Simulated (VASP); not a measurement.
VASP runs on ZrO2 (space group P4_2/nmc) share one base input (PBE GGA, plane waves, VASP's PBE PAW potentials (set 64)) and change the settings named in each case.

KPOINTS:
```
Automatic
0
gamma
 7 7 5
0 0 0
```

**INCAR**
```
GGA = PE   # PBE
SYSTEM = ZrO2
LCHARG = F
ISMEAR = 0
EDIFF = 1E-6   # SCF stop (eV)
ISIF = 2
LREAL = F   # projection in real space or not
ENCUT = 400   # plane-wave cut-off (eV)
LMAXMIX = 4   # l cut-off of mixed one-centre charges
NELM = 100   # most electronic steps
SIGMA = 0.01
LWAVE = F
ALGO = Normal
PREC = Accurate
LASPH = T
```

File POSCAR:
```
ZrO2
1.0
  3.6559730000   0.0000000000   0.0000000000
  0.0000000000   3.6559730000   0.0000000000
  0.0000000000   0.0000000000   5.3061500000
Zr O
2 4
Cartesian
  0.0000000000   0.0000000000   0.0000000000
  1.8279865000   1.8279865000   2.6530750000
  0.0000000000   1.8279865000   1.6012368855
  0.0000000000   1.8279865000   4.2543118855
  1.8279865000   0.0000000000   1.0518381145
  1.8279865000   0.0000000000   3.7049131145
```

POTCAR, in this order: Zr_sv O (PBE.64 set). Program: vasp_std.

| change | E(σ→0) (eV/atom) | pressure (GPa) | largest force (eV/Å) |
|---|---|---|---|
| base run | -9.5632 | -11.77 | 0.225 |
| LDAU = .TRUE., LDAUJ = 0 0, LDAUL = 2 -1, LDAUTYPE = 2, LDAUU = 1.0 0 | -9.3751 | -9.75 | 0.102 |
| LDAU = .TRUE., LDAUJ = 0 0, LDAUL = 2 -1, LDAUTYPE = 2, LDAUU = 2.0 0 | -9.1927 | -7.71 | 0.020 |
| LDAU = .TRUE., LDAUJ = 0 0, LDAUL = 2 -1, LDAUTYPE = 2, LDAUU = 3.0 0 | -9.0157 | [?] | [?] |
| LDAU = .TRUE., LDAUJ = 0 0, LDAUL = 2 -1, LDAUTYPE = 2, LDAUU = 4.0 0 | -8.8444 | -3.60 | 0.260 |
| LDAU = .TRUE., LDAUJ = 0 0, LDAUL = 2 -1, LDAUTYPE = 2, LDAUU = 5.0 0 | -8.6785 | -1.47 | 0.378 |
| LDAU = .TRUE., LDAUJ = 0 0, LDAUL = 2 -1, LDAUTYPE = 2, LDAUU = 6.0 0 | -8.5180 | 0.63 | 0.494 |
| LDAU = .TRUE., LDAUJ = 0 0, LDAUL = 2 -1, LDAUTYPE = 2, LDAUU = 7.0 0 | -8.3629 | [?] | [?] |
| LDAU = .TRUE., LDAUJ = 0 0, LDAUL = 2 -1, LDAUTYPE = 2, LDAUU = 8.0 0 | -8.2131 | 4.88 | 0.721 |

Problem. Some entries are withheld; supply them.

Solution. 
- LDAU = .TRUE., LDAUJ = 0 0, LDAUL = 2 -1, LDAUTYPE = 2, LDAUU = 7.0 0, pressure (GPa): 2.76
- LDAU = .TRUE., LDAUJ = 0 0, LDAUL = 2 -1, LDAUTYPE = 2, LDAUU = 7.0 0, largest force (eV/Å): 0.608
- LDAU = .TRUE., LDAUJ = 0 0, LDAUL = 2 -1, LDAUTYPE = 2, LDAUU = 3.0 0, pressure (GPa): -5.66
- LDAU = .TRUE., LDAUJ = 0 0, LDAUL = 2 -1, LDAUTYPE = 2, LDAUU = 3.0 0, largest force (eV/Å): 0.141

Energies of different potentials or functionals have different zeros.  At 400 eV the pressure can carry a Pulay error.

Left out are runs that ran out of time, are held back, or changed the cell or the kind of run, fixed moments of cells without a moment, rows past the twelfth, gaps on odd meshes, pressures of charged cells and columns that move by less than the noise.

The structure comes from a computed database's ZrO2 entry; how it stands against other phases isn't given here. The cell was not relaxed at this level, forces remain on its atoms, its lattice was scaled by up to 2.5 %.
